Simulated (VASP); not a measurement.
All values below come from PBE GGA, VASP's PBE PAW potentials (set 64) (plane waves; VASP).

Input for VASP

File POSCAR:
```
Ga2In6P8
1
   -0.0003079528     5.8507546954     5.8431339392
    5.8428259864    -0.0000000000     5.8428259864
    5.8431339392     5.8507546954    -0.0003079528
In P Ga
6 8 2
Direct
  0.9996596609   0.0003403391   0.9996596609
  0.9997775598   0.9998390802   0.5005442798
  0.9996596609   0.5003403391   0.9996596609
  0.9997775598   0.4998390802   0.5005442798
  0.5005442798   0.9998390802   0.9997775598
  0.5005442798   0.4998390802   0.9997775598
  0.1247493825   0.1252506175   0.1247493825
  0.1412532091   0.1195073612   0.6197320685
  0.1247493825   0.6252506175   0.1247493825
  0.1412532091   0.6195073612   0.6197320685
  0.6197320685   0.1195073612   0.1412532091
  0.6148627871   0.1351372129   0.6148627871
  0.6197320685   0.6195073612   0.1412532091
  0.6148627871   0.6351372129   0.6148627871
  0.4994210524   0.0005789476   0.4994210524
  0.4994210524   0.5005789476   0.4994210524
```

INCAR:
```
SYSTEM = Ga2In6P8
PREC = Accurate
ENCUT = 400
EDIFF = 1E-6
NELM = 100
ALGO = Normal
LREAL = Auto
LASPH = .TRUE.
ISMEAR = 0
SIGMA = 0.05
GGA = PE
LMAXMIX = 4
LWAVE = .FALSE.
LCHARG = .FALSE.
IBRION = 2
ISIF = 3
NSW = 60
EDIFFG = -0.02
```

File KPOINTS:
```
Automatic mesh
0
Gamma
3 3 3
0 0 0
```

POTCAR, in this order: In_d P Ga_d (PBE.64 set). Program: vasp_std.

Output

### OUTCAR
```
 ion  position               nearest neighbor table
   1  1.000  0.000  1.000-   7 2.53   9 2.53   8 2.57  11 2.57
   2  1.000  1.000  0.501-   7 2.54   8 2.57  10 2.57  12 2.60
   3  1.000  0.500  1.000-   7 2.53   9 2.53  10 2.57  13 2.57
   4  1.000  0.500  0.501-   9 2.54   8 2.57  10 2.57  14 2.60
   5  0.501  1.000  1.000-   7 2.54  11 2.57  13 2.57  12 2.60
   6  0.501  0.500  1.000-   9 2.54  11 2.57  13 2.57  14 2.60
   7  0.125  0.125  0.125-   1 2.53   3 2.53   2 2.54   5 2.54
   8  0.141  0.120  0.620-  15 2.42   1 2.57   4 2.57   2 2.57
   9  0.125  0.625  0.125-   1 2.53   3 2.53   4 2.54   6 2.54
  10  0.141  0.620  0.620-  16 2.42   3 2.57   4 2.57   2 2.57
  11  0.620  0.120  0.141-  15 2.42   1 2.57   6 2.57   5 2.57
  12  0.615  0.135  0.615-  15 2.47  16 2.47   2 2.60   5 2.60
  13  0.620  0.620  0.141-  16 2.42   3 2.57   6 2.57   5 2.57
  14  0.615  0.635  0.615-  15 2.47  16 2.47   4 2.60   6 2.60
  15  0.499  0.001  0.499-   8 2.42  11 2.42  12 2.47  14 2.47
  16  0.499  0.501  0.499-  10 2.42  13 2.42  12 2.47  14 2.47
  LATTYP: Found a body centered orthorhombic cell.
 ALAT       =     8.2630037526
 B/A-ratio  =     1.0001054123
 C/A-ratio  =     1.4161326488
 Subroutine PRICEL returns following result:
  LATTYP: Found a base centered orthorhombic cell.
 ALAT       =     8.2638747746
 B/A-ratio  =     1.4159833867
 C/A-ratio  =     0.4999472994
 Subroutine GETGRP returns: Found  4 space group operations
The static configuration has the point symmetry C_2v.
The dynamic configuration has the point symmetry C_2v.
 Subroutine INISYM returns: Found  4 space group operations
 Subroutine IBZKPT returns following result:
 Found      8 irreducible k-points:

 Following reciprocal coordinates:
            Coordinates               Weight
  0.000000  0.000000  0.000000      1.000000
  0.333333  0.000000 -0.000000      4.000000
  0.000000  0.333333  0.000000      4.000000
  0.333333  0.333333 -0.000000      4.000000
 -0.333333  0.333333  0.000000      8.000000
...
```

**OSZICAR**
```
       N       E                     dE             d eps       ncg     rms          rms(c)
DAV:   1     0.145401261644E+04    0.14540E+04   -0.53462E+04  1398   0.172E+03
DAV:   2     0.200058366307E+03   -0.12540E+04   -0.12185E+04  1416   0.507E+02
DAV:   3    -0.498411605814E+02   -0.24990E+03   -0.23776E+03  1580   0.219E+02
DAV:   4    -0.701809968180E+02   -0.20340E+02   -0.20062E+02  1688   0.607E+01
DAV:   5    -0.712182304872E+02   -0.10372E+01   -0.10339E+01  2072   0.138E+01    0.156E+01
DAV:   6    -0.683633589456E+02    0.28549E+01   -0.64868E+00  1858   0.178E+01    0.854E+00
DAV:   7    -0.682331033616E+02    0.13026E+00   -0.28821E+00  2016   0.519E+00    0.334E+00
DAV:   8    -0.682266785044E+02    0.64249E-02   -0.44540E-01  1832   0.438E+00    0.148E+00
DAV:   9    -0.682259230871E+02    0.75542E-03   -0.74442E-02  1872   0.241E+00    0.649E-01
DAV:  10    -0.682271870783E+02   -0.12640E-02   -0.11156E-02  1936   0.807E-01    0.252E-01
DAV:  11    -0.682279567150E+02   -0.76964E-03   -0.35678E-03  1872   0.333E-01    0.130E-01
DAV:  12    -0.682279044794E+02    0.52236E-04   -0.45953E-04  2144   0.125E-01    0.714E-02
DAV:  13    -0.682279484255E+02   -0.43946E-04   -0.13992E-04  1712   0.357E-02    0.261E-02
DAV:  14    -0.682279449011E+02    0.35245E-05   -0.24899E-05  1960   0.340E-02    0.133E-02
DAV:  15    -0.682279455526E+02   -0.65157E-06   -0.31013E-06  1112   0.815E-03
   1 F= -.68227946E+02 E0= -.68227946E+02  d E =-.682279E+02
       N       E                     dE             d eps       ncg     rms          rms(c)
DAV:   1    -0.682284759877E+02   -0.53109E-03   -0.64370E-02  2050   0.107E+00    0.133E-01
DAV:   2    -0.682283825472E+02    0.93440E-04   -0.23069E-03  1888   0.317E-01    0.482E-02
DAV:   3    -0.682283337697E+02    0.48778E-04   -0.22668E-04  1960   0.100E-01    0.238E-02
DAV:   4    -0.682283240779E+02    0.96918E-05   -0.35701E-05  1904   0.344E-02    0.125E-02
DAV:   5    -0.682283205725E+02    0.35054E-05   -0.34733E-06  1272   0.125E-02    0.502E-03
DAV:   6    -0.682283191331E+02    0.14394E-05   -0.11995E-06   840   0.636E-03    0.134E-03
DAV:   7    -0.682283189972E+02    0.13591E-06   -0.32480E-07   820   0.396E-03
   2 F= -.68228319E+02 E0= -.68228319E+02  d E =-.373445E-03
```

OUTCAR:
```
------------------------ aborting loop because EDIFF is reached ----------------------------------------
  FORCE on cell =-STRESS in cart. coord.  units (eV):
  Direction    XX          YY          ZZ          XY          YZ          ZX
  --------------------------------------------------------------------------------------
  Total       -0.0218637      0.0174930     -0.0218637      0.0000000      0.0000000     -0.0180347
  in kB       -0.0876391      0.0701192     -0.0876391      0.0000000      0.0000000     -0.0722907
  external PRESSURE =      -0.0350530 kB  Pullay stress =       0.0000000 kB
  volume of cell :      399.70
      direct lattice vectors                 reciprocal lattice vectors
    -0.001060810  5.852334092  5.843715640    -0.085546471  0.085435997  0.085546471
     5.842654831  0.000000000  5.842654831     0.085577535 -0.085435997  0.085577535
     5.843715640  5.852334092 -0.001060810     0.085546471  0.085435997 -0.085546471
 POSITION                                       TOTAL-FORCE (eV/Angst)
 -----------------------------------------------------------------------------------
      5.84265     11.69948      5.84265        -0.000000     -0.010284      0.000000
      8.76639      8.78018     11.68290         0.005596     -0.003769     -0.005596
      8.76398     11.69948      8.76398        -0.000000     -0.010284      0.000000
      5.84506      8.78018      8.76158         0.005596     -0.003769     -0.005596
     11.68290      8.78018      8.76639        -0.005596     -0.003769      0.005596
      8.76158      8.78018      5.84506        -0.005596     -0.003769      0.005596
      1.46066      1.46109      1.46066        -0.000000      0.010583     -0.000000
      4.32032      4.45255      1.52234         0.005129     -0.008817     -0.005129
      4.38199      1.46109      4.38199        -0.000000      0.010583      0.000000
      7.24165      4.45255      4.44366         0.005129     -0.008817     -0.005129
      1.52234      4.45255      4.32032        -0.005129     -0.008817      0.005129
      4.38199      7.19819      4.38199        -0.000000      0.015734     -0.000000
      4.44366      4.45255      7.24165        -0.005129     -0.008817      0.005129
      7.30332      7.19819      7.30332        -0.000000      0.015734     -0.000000
      2.92133      5.84678      2.92133        -0.000000      0.009138      0.000000
      5.84265      5.84678      5.84265        -0.000000      0.009138      0.000000
 -----------------------------------------------------------------------------------
    total drift:                                0.000001      0.006946      0.000000
  FREE ENERGIE OF THE ION-ELECTRON SYSTEM (eV)
  ---------------------------------------------------
  free  energy   TOTEN  =       -68.2283189972 eV

  energy  without entropy=      -68.2283189972  energy(sigma->0) =      -68.22831900

 reached required accuracy - stopping structural energy minimisation
```
(Selected blocks of OUTCAR.)

CONTCAR:
```
Ga2In6P8
   1.00000000000000
    -0.0010608096687000    5.8523340923710112    5.8437156404095214
     5.8426548307408215    0.0000000000000000    5.8426548307408215
     5.8437156404095214    5.8523340923710112   -0.0010608096687000
  In              P               Ga
     6     8     2
Direct
     0.9995564079120466    0.0004435920879534    0.9995564079120466
     0.9996413530803608    0.9998561794108547    0.5006462880979298
     0.9995564079120466    0.5004435920879534    0.9995564079120466
     0.9996413530803608    0.4998561794108547    0.5006462880979298
     0.5006462880979298    0.9998561794108547    0.9996413530803608
     0.5006462880979298    0.4998561794108547    0.9996413530803608
     0.1248296741606923    0.1251703258393077    0.1248296741606923
     0.1410505724702154    0.1195917230737884    0.6197659813822077
     0.1248296741606923    0.6251703258393077    0.1248296741606923
     0.1410505724702154    0.6195917230737884    0.6197659813822077
     0.6197659813822077    0.1195917230737884    0.1410505724702154
     0.6149845069615933    0.1350154930384067    0.6149845069615933
     0.6197659813822077    0.6195917230737884    0.1410505724702154
     0.6149845069615933    0.6350154930384067    0.6149845069615933
     0.4995252160349629    0.0004747839650371    0.4995252160349629
     0.4995252160349629    0.5004747839650371    0.4995252160349629
```

**OUTCAR**
```
 val. band max:        4.6804578850   @ k =   0.0000   0.0000   0.0000

 cond. band min:       5.1154219134   @ k =   0.0000   0.0000   0.0000


 Fermi energy:         4.9012149237

 k-point     1 :       0.0000    0.0000    0.0000
  band No.  band energies     occupation
      1      -9.9716      2.00000
      2      -9.9680      2.00000
      3      -9.9673      2.00000
      4      -9.9648      2.00000
      5      -9.9346      2.00000
      6      -9.9260      2.00000
      7      -9.8901      2.00000
      8      -9.8837      2.00000
      9      -9.8797      2.00000
     10      -9.8716      2.00000
     11      -9.6339      2.00000
     12      -9.6271      2.00000
     13      -9.5671      2.00000
     14      -9.5488      2.00000
     15      -9.5219      2.00000
     16      -9.5136      2.00000
     17      -9.4709      2.00000
     18      -9.4566      2.00000
     19      -9.4559      2.00000
     20      -9.4418      2.00000
     21      -9.4328      2.00000
     22      -9.4268      2.00000
     23      -9.4071      2.00000
     24      -9.3916      2.00000
     25      -9.3914      2.00000
     26      -9.3856      2.00000
     27      -9.3832      2.00000
     28      -9.3758      2.00000
     29      -9.3751      2.00000
     30      -9.3632      2.00000
     31      -9.3387      2.00000
     32      -9.3341      2.00000
     33      -9.3327      2.00000
     34      -9.3306      2.00000
     35      -9.3208      2.00000
     36      -9.3172      2.00000
     37      -9.3159      2.00000
     38      -9.2921      2.00000
     39      -9.2853      2.00000
     40      -9.2802      2.00000
     41      -6.8200      2.00000
     42      -5.1996      2.00000
     43      -5.1633      2.00000
     44      -5.1272      2.00000
     45      -5.1247      2.00000
     46      -4.4925      2.00000
     47      -4.4820      2.00000
     48      -4.4626      2.00000
     49      -1.5808      2.00000
     50      -1.3798      2.00000
     51      -0.9943      2.00000
...
```

Unless said otherwise, spin-orbit coupling is left out, though it shifts the bands of the heavy elements here.
